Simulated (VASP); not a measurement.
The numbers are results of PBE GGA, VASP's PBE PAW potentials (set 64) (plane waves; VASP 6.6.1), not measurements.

VASP input:

### INCAR
```
ALGO=Normal
EDIFF=1E-7
ENCUT=600
GGA=PE
ISIF=2
ISMEAR=0
LASPH=.TRUE.
LCHARG=.FALSE.
LREAL=.FALSE.
LWAVE=.FALSE.
NELM=100
PREC=Accurate
SIGMA=0.05
SYSTEM=C
```

**KPOINTS**
```
Automatic mesh
0
Gamma
12 12 12
0 0 0
```

POSCAR:
```
C
1.0
  0.0000000000   1.7867216391   1.7867216391
  1.7688544227   0.0000000000   1.7867216391
  1.7688544227   1.7867216391   0.0000000000
C
2
Cartesian
  0.0000000000   0.0000000000   0.0000000000
  0.8844272114   0.8933608196   0.8933608196
```

POTCAR, in this order: C (PBE.64 set). Program: vasp_std.

What VASP printed:

File OSZICAR:
```
       N       E                     dE             d eps       ncg     rms          rms(c)
DAV:   1     0.301204464445E+01    0.30120E+01   -0.55535E+03  2704   0.111E+03
DAV:   2    -0.186942301629E+02   -0.21706E+02   -0.20084E+02  4136   0.121E+02
DAV:   3    -0.188326472542E+02   -0.13842E+00   -0.13842E+00  2880   0.129E+01
DAV:   4    -0.188328244474E+02   -0.17719E-03   -0.17719E-03  3712   0.495E-01
DAV:   5    -0.188328245039E+02   -0.56521E-07   -0.56521E-07  2784   0.610E-03    0.556E+00
DAV:   6    -0.183484465671E+02    0.48438E+00   -0.37069E-01  2704   0.488E+00    0.333E+00
DAV:   7    -0.181854775235E+02    0.16297E+00   -0.40881E-01  3072   0.524E+00    0.764E-01
DAV:   8    -0.181867472540E+02   -0.12697E-02   -0.18427E-03  2712   0.509E-01    0.465E-02
DAV:   9    -0.181867630173E+02   -0.15763E-04   -0.13050E-04  3808   0.102E-01    0.270E-02
DAV:  10    -0.181867758374E+02   -0.12820E-04   -0.13722E-05  2648   0.436E-02    0.603E-03
DAV:  11    -0.181867756968E+02    0.14059E-06   -0.39722E-08  3664   0.222E-03    0.134E-03
DAV:  12    -0.181867756918E+02    0.50686E-08   -0.10416E-08  1320   0.131E-03
   1 F= -.18186776E+02 E0= -.18186776E+02  d E =-.107602E-16
```

File OUTCAR:
```
------------------------ aborting loop because EDIFF is reached ----------------------------------------
  FORCE on cell =-STRESS in cart. coord.  units (eV):
  Direction    XX          YY          ZZ          XY          YZ          ZX
  --------------------------------------------------------------------------------------
  Total        0.7015399      0.0457813      0.0457813      0.0000000      0.0000000     -0.0000000
  in kB       99.5238240      6.4947608      6.4947608      0.0000000      0.0000000     -0.0000000
  external PRESSURE =      37.5044485 kB  Pullay stress =       0.0000000 kB
  volume of cell :       11.29
      direct lattice vectors                 reciprocal lattice vectors
     0.000000000  1.786721639  1.786721639    -0.282668824  0.279842136  0.279842136
     1.768854423  0.000000000  1.786721639     0.282668824 -0.279842136  0.279842136
     1.768854423  1.786721639  0.000000000     0.282668824  0.279842136 -0.279842136
 POSITION                                       TOTAL-FORCE (eV/Angst)
 -----------------------------------------------------------------------------------
      0.00000      0.00000      0.00000         0.000000      0.000000      0.000000
      0.88443      0.89336      0.89336        -0.000000     -0.000000     -0.000000
 -----------------------------------------------------------------------------------
    total drift:                                0.000000      0.000000      0.000000
  FREE ENERGIE OF THE ION-ELECTRON SYSTEM (eV)
  ---------------------------------------------------
  free  energy   TOTEN  =       -18.1867756918 eV

  energy  without entropy=      -18.1867756918  energy(sigma->0) =      -18.18677569
```
(Selected blocks of OUTCAR.)

The compound is C in the diamond structure. This cell was strained or had an atom moved on purpose.
